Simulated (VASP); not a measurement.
Method: r2SCAN meta-GGA, VASP's PBE PAW potentials (set 64) (plane waves; VASP).

A VASP calculation is set up with these files.

**KPOINTS_OPT**
```
k-points along high-symmetry lines
10
Line-mode
Reciprocal
  0.000000   0.000000   0.000000 ! GAMMA
 -0.500000  -0.500000   0.000000 ! X

 -0.500000  -0.500000   0.000000 ! X
 -0.375000  -0.375000   0.250000 ! U

 -0.375000  -0.000000   0.375000 ! K
  0.000000   0.000000   0.000000 ! GAMMA

  0.000000   0.000000   0.000000 ! GAMMA
  0.000000   0.000000   0.500000 ! L

  0.000000   0.000000   0.500000 ! L
 -0.500000  -0.250000   0.250000 ! W

 -0.500000  -0.250000   0.250000 ! W
 -0.500000  -0.500000   0.000000 ! X
```

### POSCAR
```
CuI
1
    0.0000000000     3.0063240343     3.0063240343
    3.0063240343     0.0000000000     3.0063240343
    3.0063240343     3.0063240343     0.0000000000
Cu I
1 1
Direct
  0.0000000000   0.0000000000   0.0000000000
  0.2500000000   0.2500000000   0.2500000000
```

### INCAR
```
NEDOS  =  601   # DOS grid
PREC  =  Accurate
ALGO  =  Normal
ENCUT  =  400   # plane-wave cut-off (eV)
LASPH  =  T   # aspherical one-centre terms
LREAL  =  F   # projection in real space or not
LCHARG  =  F
METAGGA  =  R2SCAN
NELM  =  100
LORBIT  =  11   # lm-projected
SYSTEM  =  CuI
LMAXMIX  =  4
LWAVE  =  F
ISMEAR  =  -5   # tetrahedra, Bloechl
ISIF  =  2
EDIFF  =  1E-7
LMIXTAU  =  T
```

**KPOINTS**
```
Automatic mesh
0
Gamma
9 9 9
0 0 0
```

POTCAR, in this order: Cu I (PBE.64 set). Program: vasp_std.

What VASP printed:

**OUTCAR**
```
 ion  position               nearest neighbor table
   1  0.000  0.000  0.000-   2 2.60   2 2.60   2 2.60   2 2.60
   2  0.250  0.250  0.250-   1 2.60   1 2.60   1 2.60   1 2.60
  LATTYP: Found a face centered cubic cell.
 ALAT       =     6.0126480686
 Subroutine PRICEL returns:
 Original cell was already a primitive cell.
 Subroutine GETGRP returns: Found 24 space group operations
The static configuration has the point symmetry T_d .
The dynamic configuration has the point symmetry T_d .
 Subroutine INISYM returns: Found 24 space group operations
 Subroutine IBZKPT returns following result:
 Found     35 irreducible k-points:

 Following reciprocal coordinates:
            Coordinates               Weight
  0.000000  0.000000  0.000000      1.000000
  0.111111  0.000000  0.000000      8.000000
  0.222222  0.000000  0.000000      8.000000
  0.333333  0.000000  0.000000      8.000000
  0.444444  0.000000  0.000000      8.000000
  0.111111  0.111111  0.000000      6.000000
  0.222222  0.111111  0.000000     24.000000
  0.333333  0.111111  0.000000     24.000000
  0.444444  0.111111  0.000000     24.000000
 -0.444444  0.111111  0.000000     24.000000
 -0.333333  0.111111  0.000000     24.000000
 -0.222222  0.111111  0.000000     24.000000
 -0.111111  0.111111  0.000000     12.000000
  0.222222  0.222222  0.000000      6.000000
  0.333333  0.222222  0.000000     24.000000
  0.444444  0.222222  0.000000     24.000000
 -0.444444  0.222222  0.000000     24.000000
 -0.333333  0.222222  0.000000     24.000000
 -0.222222  0.222222  0.000000     12.000000
  0.333333  0.333333  0.000000      6.000000
  0.444444  0.333333  0.000000     24.000000
 -0.444444  0.333333  0.000000     24.000000
 -0.333333  0.333333  0.000000     12.000000
  0.444444  0.444444  0.000000      6.000000
 -0.444444  0.444444  0.000000     12.000000
  0.333333  0.222222  0.111111     24.000000
  0.444444  0.222222  0.111111     48.000000
 -0.444444  0.222222  0.111111     48.000000
  0.444444  0.333333  0.111111     24.000000
 -0.444444  0.333333  0.111111     48.000000
 -0.333333  0.333333  0.111111     48.000000
 -0.222222  0.333333  0.111111     24.000000
 -0.444444  0.444444  0.111111     24.000000
 -0.333333  0.444444  0.111111     24.000000
 -0.333333  0.444444  0.222222     24.000000
   k-points           NKPTS =     35   k-points in BZ     NKDIM =     35   number of bands    NBANDS=     13
   number of dos      NEDOS =    601   number of ions     NIONS =      2
   total plane-waves  NPLWV =  21952
   dimension x,y,z NGX =    28 NGY =   28 NGZ =   28
   dimension x,y,z NGXF=    56 NGYF=   56 NGZF=   56
   ions per type =               1   1
   PREC   = accura    normal or accurate (medium, high low for compatibility)
   ISTART =      0    job   : 0-new  1-cont  2-samecut
   ICHARG =      2    charge: 1-file 2-atom 10-const
   ISPIN  =      1    spin polarized calculation?
   LNONCOLLINEAR =      F non collinear calculations
   LSORBIT =      F    spin-orbit coupling
   INIWAV =      1    electr: 0-lowe 1-rand  2-diag
   ENCUT  =  400.0 eV  29.40 Ry    5.42 a.u.   6.93  6.93  6.93*2*pi/ulx,y,z
   NELM   =    100;   NELMIN=  2; NELMDL= -5     # of ELM steps
   EDIFF  = 0.1E-06   stopping-criterion for ELM
   LREAL  =      F    real-space projection
   NLSPLINE    = F    spline interpolate recip. space projectors
   LMAXMIX     =    4 max onsite mixed and CHGCAR
   VOSKOWN=      0    Vosko Wilk Nusair interpolation
   EDIFFG = 0.1E-05   stopping-criterion for IOM
   NSW    =      0    number of steps for IOM
   NBLOCK =      1;   KBLOCK =      1    inner block; outer block
   IBRION =     -1    ionic relax: 0-MD 1-quasi-New 2-CG
...
```

OSZICAR:
```
       N       E                     dE             d eps       ncg     rms          rms(c)
DAV:   1     0.676319490075E+02    0.67632E+02   -0.70372E+03   910   0.125E+03
DAV:   2    -0.321947354446E+02   -0.99827E+02   -0.94154E+02   910   0.253E+02
DAV:   3    -0.388982864341E+02   -0.67036E+01   -0.66066E+01  1264   0.781E+01
DAV:   4    -0.390874117526E+02   -0.18913E+00   -0.18905E+00  1111   0.116E+01
DAV:   5    -0.390919914990E+02   -0.45797E-02   -0.45797E-02  1314   0.188E+00    0.600E+00
DAV:   6    -0.361099795736E+02    0.29820E+01   -0.87502E+00   910   0.820E+01    0.489E+00
DAV:   7    -0.357944307523E+02    0.31555E+00   -0.15518E+00  1025   0.476E+01    0.244E+00
DAV:   8    -0.358101904333E+02   -0.15760E-01   -0.60530E-01  1043   0.222E+01    0.143E+00
DAV:   9    -0.357295152458E+02    0.80675E-01   -0.21361E-01  1160   0.126E+01    0.206E-01
DAV:  10    -0.357912346079E+02   -0.61719E-01   -0.27721E-02   910   0.177E+00    0.994E-02
DAV:  11    -0.357915136982E+02   -0.27909E-03   -0.53214E-04  1181   0.229E-01    0.710E-02
DAV:  12    -0.357908124651E+02    0.70123E-03   -0.15056E-03  1070   0.121E+00    0.100E-01
DAV:  13    -0.357916308855E+02   -0.81842E-03   -0.14969E-03  1075   0.118E+00    0.147E-02
DAV:  14    -0.357916253022E+02    0.55833E-05   -0.45467E-05   955   0.672E-02    0.930E-03
DAV:  15    -0.357916452714E+02   -0.19969E-04   -0.12141E-05  1103   0.733E-02    0.415E-03
DAV:  16    -0.357916446199E+02    0.65148E-06   -0.18134E-06  1168   0.195E-02    0.171E-03
DAV:  17    -0.357916464653E+02   -0.18454E-05   -0.12917E-06   940   0.129E-02    0.119E-03
DAV:  18    -0.357916462897E+02    0.17566E-06   -0.10851E-07   650   0.358E-03    0.779E-04
DAV:  19    -0.357916462428E+02    0.46862E-07   -0.57739E-08   645   0.385E-03
   1 F= -.35791646E+02 E0= -.35791646E+02  d E =0.000000E+00
       N       E                     dE             ncg
       N       E                     dE             ncg
```

### OUTCAR
```
------------------------ aborting loop because EDIFF is reached ----------------------------------------
  FORCE on cell =-STRESS in cart. coord.  units (eV):
  Direction    XX          YY          ZZ          XY          YZ          ZX
  --------------------------------------------------------------------------------------
  Total       -0.0125862     -0.0125862     -0.0125862      0.0000000      0.0000000      0.0000000
  in kB       -0.3710802     -0.3710802     -0.3710802      0.0000000      0.0000000      0.0000000
  external PRESSURE =      -0.3710802 kB  Pullay stress =       0.0000000 kB
  volume of cell :       54.34
      direct lattice vectors                 reciprocal lattice vectors
     0.000000000  3.006324034  3.006324034    -0.166316070  0.166316070  0.166316070
     3.006324034  0.000000000  3.006324034     0.166316070 -0.166316070  0.166316070
     3.006324034  3.006324034  0.000000000     0.166316070  0.166316070 -0.166316070
  FREE ENERGIE OF THE ION-ELECTRON SYSTEM (eV)
  ---------------------------------------------------
  free  energy   TOTEN  =       -35.7916462428 eV

  energy  without entropy=      -35.7916462428  energy(sigma->0) =      -35.79164624

 total charge

# of ion       s       p       d       tot
------------------------------------------
    1        0.327   0.283   9.360   9.969
    2        1.491   2.818   0.057   4.366
--------------------------------------------------
tot          1.818   3.101   9.417  14.335
```
(Selected blocks of OUTCAR.)

The structure was generated: CuI was put into the zinc blende type (F-43m), which need not be its known phase. It was relaxed first, which changed the volume by -11 %.
